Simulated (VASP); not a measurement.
# Nudged elastic band: assorted molecules

RPBE, nudged elastic band, VASP 6.6.1. k mesh: 1 × 1 × 1. Cutoff, mesh and other numerical settings are chosen for each system.

| System | SMILES | Path | Barrier (eV) | Barrier of the reverse step (eV) |
|---|---|---|---|---|
| GeH₃ | [GeH3] | GeH3 inversion | 0.223 | 0.223 |
| C₃H₈ | CCC | methyl rotation in C3H8 | 0.123 | 0.123 |
| CH₄O | CO | methyl rotation in CH3OH | 0.042 | 0.042 |
| CH₄S | CS | methyl rotation in CH3SH | 0.049 | 0.049 |
| C₂H₅Cl | CCCl | methyl rotation in CH3CH2Cl | 0.140 | 0.140 |
| AsH₃ | [AsH3] | AsH3 inversion | ? | ? |

What does the same calculation give for AsH₃?

## Answer

Barrier (eV): 1.833; Barrier of the reverse step (eV): 1.833.

## Input for CH₄O

INCAR.step1:
```
PREC = Normal
ENCUT = 400
EDIFF = 1E-6
ISMEAR = 0
SIGMA = 0.01
ISYM = 0
LREAL = False
LASPH = True
NELM = 100
ALGO = Normal
LWAVE = False
LCHARG = False
GGA = RP
IBRION = 2
NSW = 100
ISIF = 2
EDIFFG = -0.02
POTIM = 0.5
```

INCAR.step3, as INCAR.step1 but for:
```
- IBRION = 2
- NSW = 100
- ISIF = 2
- POTIM = 0.5
+ IBRION = 1
+ POTIM = 0.3
+ NSW = 200
+ SPRING = -5
+ IMAGES = 7
```

KPOINTS:
```
k-points
0
Gamma
  1 1 1
```

00/POSCAR:
```
H4CO
1.0
    9.0000000000      0.0000000000      0.0000000000
    0.0000000000      9.5000000000      0.0000000000
    0.0000000000      0.0000000000      9.0000000000
C O H
1 1 4
Direct
    0.5019140539      0.5688377604      0.4998440609
    0.5026314862      0.4172356996      0.4998373837
    0.3847205918      0.6013108847      0.4998449256
    0.6056218234      0.3861980180      0.4998451654
    0.5559982331      0.6127948228      0.5998620683
    0.5559990762      0.6127978671      0.3998284737
```

01/POSCAR:
```
H4CO
1.0
    9.0000000000      0.0000000000      0.0000000000
    0.0000000000      9.5000000000      0.0000000000
    0.0000000000      0.0000000000      9.0000000000
C O H
1 1 4
Direct
    0.5023018478      0.5651761141      0.4993297305
    0.5022469576      0.4156561319      0.4994942627
    0.3905750009      0.6024529374      0.5289991101
    0.6056274411      0.3860287286      0.4994553736
    0.5781369132      0.6150116718      0.5805810593
    0.5279971039      0.6148494687      0.3912025415
```

02/POSCAR:
```
H4CO
1.0
    9.0000000000      0.0000000000      0.0000000000
    0.0000000000      9.5000000000      0.0000000000
    0.0000000000      0.0000000000      9.0000000000
C O H
1 1 4
Direct
    0.5022540715      0.5642168470      0.4987472055
    0.5019277069      0.4153090267      0.4991941319
    0.4026037510      0.6025663169      0.5562550217
    0.6054049669      0.3862022630      0.4991622160
    0.5958183521      0.6155595990      0.5571577730
    0.4988764162      0.6153209999      0.3885457296
```

03/POSCAR:
```
H4CO
1.0
    9.0000000000      0.0000000000      0.0000000000
    0.0000000000      9.5000000000      0.0000000000
    0.0000000000      0.0000000000      9.0000000000
C O H
1 1 4
Direct
    0.5018808247      0.5649336002      0.4984177070
    0.5016549993      0.4162444293      0.4989004208
    0.4206033232      0.6019911640      0.5800009353
    0.6049407689      0.3868147048      0.4989111382
    0.6078713491      0.6146955512      0.5303360260
    0.4699339994      0.6144956031      0.3924958504
```

04/POSCAR:
```
H4CO
1.0
    9.0000000000      0.0000000000      0.0000000000
    0.0000000000      9.5000000000      0.0000000000
    0.0000000000      0.0000000000      9.0000000000
C O H
1 1 4
Direct
    0.5013881182      0.5682557895      0.4986037878
    0.5013881182      0.4184726316      0.4986037878
    0.4432845626      0.6004027368      0.5992420982
    0.6042397848      0.3879561053      0.4986037878
    0.6141031411      0.6120438947      0.5015471969
    0.4424815397      0.6120438947      0.4024614191
```

05/POSCAR:
```
H4CO
1.0
    9.0000000000      0.0000000000      0.0000000000
    0.0000000000      9.5000000000      0.0000000000
    0.0000000000      0.0000000000      9.0000000000
C O H
1 1 4
Direct
    0.5017056727      0.5650509583      0.4988116563
    0.5004441592      0.4164081822      0.4977179861
    0.4713794350      0.6040620878      0.6094150921
    0.6034144299      0.3860345574      0.4984538729
    0.6090408381      0.6151752456      0.4726365631
    0.4209007297      0.6124440214      0.4220269070
```

06/POSCAR:
```
H4CO
1.0
    9.0000000000      0.0000000000      0.0000000000
    0.0000000000      9.5000000000      0.0000000000
    0.0000000000      0.0000000000      9.0000000000
C O H
1 1 4
Direct
    0.5020943833      0.5644470062      0.4992882643
    0.4996219125      0.4156252392      0.4969403034
    0.5009053852      0.6065759790      0.6133442703
    0.6024989354      0.3847185091      0.4983445127
    0.5978897898      0.6164771441      0.4454236953
    0.4038748584      0.6113311749      0.4457210317
```

07/POSCAR:
```
H4CO
1.0
    9.0000000000      0.0000000000      0.0000000000
    0.0000000000      9.5000000000      0.0000000000
    0.0000000000      0.0000000000      9.0000000000
C O H
1 1 4
Direct
    0.5026651490      0.5655485932      0.4998445383
    0.4988740162      0.4161482383      0.4962137107
    0.5305174490      0.6082428841      0.6105541873
    0.6013267103      0.3838167407      0.4982172329
    0.5808496168      0.6162832466      0.4215195856
    0.3926523233      0.6091353496      0.4727128229
```

08/POSCAR:
```
H4CO
1.0
    9.0000000000      0.0000000000      0.0000000000
    0.0000000000      9.5000000000      0.0000000000
    0.0000000000      0.0000000000      9.0000000000
C O H
1 1 4
Direct
    0.5033380802      0.5693935601      0.5003647806
    0.4981290607      0.4179319522      0.4954893384
    0.5589756175      0.6086314285      0.6017100836
    0.5997626351      0.3831904032      0.4980616453
    0.5592644654      0.6143758425      0.4018583446
    0.3874154057      0.6056518661      0.5015778852
```

POSCAR.step1:
```
H4CO
1.0
    9.0000000000      0.0000000000      0.0000000000
    0.0000000000      9.5000000000      0.0000000000
    0.0000000000      0.0000000000      9.0000000000
C O H
1 1 4
Direct
    0.5021039700      0.5682557895      0.4998436796
    0.5021039700      0.4184726316      0.4998436796
    0.3858968589      0.6004027368      0.4998436796
    0.6049556367      0.3879561053      0.4998436796
    0.5559124145      0.6120438947      0.5989294574
    0.5559124145      0.6120438947      0.4007579018
```

POSCAR.step2:
```
H4CO
1.0
    9.0000000000      0.0000000000      0.0000000000
    0.0000000000      9.5000000000      0.0000000000
    0.0000000000      0.0000000000      9.0000000000
C O H
1 1 4
Direct
    0.4999564145      0.5682557895      0.4986037878
    0.4999564145      0.4184726316      0.4986037878
    0.5580599700      0.6004027368      0.5992420982
    0.6028080811      0.3879561053      0.4986037878
    0.5588629929      0.6120438947      0.4024614191
    0.3872413915      0.6120438947      0.5015471969
```

Commands (each step's output is kept before the next begins):
```
cat potpaw_PBE.64/C/POTCAR potpaw_PBE.64/O/POTCAR potpaw_PBE.64/H/POTCAR > POTCAR
cp INCAR.step1 INCAR
cp POSCAR.step1 POSCAR
mpirun -np 2 vasp_gam > vasp.out
cp POSCAR.step2 POSCAR
mpirun -np 2 vasp_gam > vasp.out
# 00 and 08 hold the relaxed ends, the second shifted as a whole so that the mean position stays; the images between are interpolated (pair-distance (IDPP), through a guessed midpoint)
cp INCAR.step3 INCAR
mpirun -np 7 vasp_gam > vasp.out
```

Run times: 6 timed runs behind this (RPBE path search; inputs of 4 to 11 atoms) needed 63 s to 16 min of wall time each (median 8.4 min), on 3 to 7 MPI ranks of various AMD EPYC and Intel Xeon processors. The hosts were shared, so the times are rough.
